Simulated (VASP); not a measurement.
A convergence study with VASP on HfN (rock salt): a few settings are varied, all else stays as given below, so the limit is that of these other settings. The cell's lengths are 1 % over those of the tabulated start and one atom is moved, so it is off equilibrium.

```yaml
crystal:
  lattice:
    - [0.00000, 2.28260, 2.28260]
    - [2.28260, 0.00000, 2.28260]
    - [2.28260, 2.28260, 0.00000]
  atoms:
    - { symbol: Hf, position: [0.00000, 0.00000, 0.00000] }
    - { symbol: N, position: [0.48673, 0.51327, 0.51327] }
```

Method: PBE GGA, VASP's PBE PAW potentials (set 64) (plane waves; VASP). The last row used: 900 eV cut-off, 11×11×11 Γ-centred mesh, first-order Methfessel-Paxton smearing of 0.10 eV, potentials Hf_pv N_h.

Energies of different potentials or hybrids have different zeros.

```tsv
setting	E (eV/atom)	pressure (GPa)	largest force (eV/Å)	plane waves
ENCUT = 300, POTCAR Hf_pv N	-10.8626	-22.87	0.602	291
ENCUT = 400, POTCAR Hf_pv N	-10.8636	-7.75	0.621	444
ENCUT = 520, POTCAR Hf_pv N	-10.8626	-4.75	0.620	654
ENCUT = 700, POTCAR Hf_pv N	-10.8655	-4.85	0.622	1011
ENCUT = 900, POTCAR Hf_pv N	-10.8664	-4.64	0.622	1470
ENCUT = 300, POTCAR Hf N	-10.9098	-23.00	0.630	291
ENCUT = 400, POTCAR Hf N	-10.9093	-8.21	0.650	444
ENCUT = 520, POTCAR Hf N	-10.9076	-5.28	0.648	654
ENCUT = 700, POTCAR Hf N	-10.9097	-5.39	0.649	1011
ENCUT = 900, POTCAR Hf N	-10.9106	-5.18	0.649	1470
ENCUT = 300, POTCAR Hf_sv N	-12.2556	-22.05	0.605	291
ENCUT = 400, POTCAR Hf_sv N	-12.2615	-7.54	0.632	444
ENCUT = 700, POTCAR Hf_sv N	-12.2640	-4.22	0.629	1011
ENCUT = 900, POTCAR Hf_sv N	-12.2649	-4.01	0.629	1470
ENCUT = 300, POTCAR Hf_pv N_s	-10.8624	-5.80	0.622	291
ENCUT = 400, POTCAR Hf_pv N_s	-10.8640	-4.86	0.623	444
ENCUT = 520, POTCAR Hf_pv N_s	-10.8665	-4.76	0.623	654
ENCUT = 700, POTCAR Hf_pv N_s	-10.8672	-4.65	0.623	1011
ENCUT = 900, POTCAR Hf_pv N_s	-10.8673	-4.64	0.623	1470
ENCUT = 300, POTCAR Hf_pv N_h	-10.5189	-74.85	0.626	291
ENCUT = 400, POTCAR Hf_pv N_h	-10.6094	-51.02	0.649	444
ENCUT = 520, POTCAR Hf_pv N_h	-10.7880	-25.51	0.637	654
ENCUT = 700, POTCAR Hf_pv N_h	(withheld)	(withheld)	0.621	1011
ENCUT = 900, POTCAR Hf_pv N_h	(withheld)	(withheld)	0.620	1470
```

### Question
Fill in the missing entries.

### Answer

- ENCUT = 700, POTCAR Hf_pv N_h, E (eV/atom): -10.8590
- ENCUT = 700, POTCAR Hf_pv N_h, pressure (GPa): -8.72
- ENCUT = 900, POTCAR Hf_pv N_h, E (eV/atom): -10.8670
- ENCUT = 900, POTCAR Hf_pv N_h, pressure (GPa): -4.93

Left out are rungs that failed or repeat a setting and relaxations that didn't move; long series are thinned to 24 rows.

The compound is HfN in the rock salt structure. The cell was not relaxed at this level, it is distorted from the ideal structure. The electron count is odd and the run is not spin-polarised, which forces a metal.
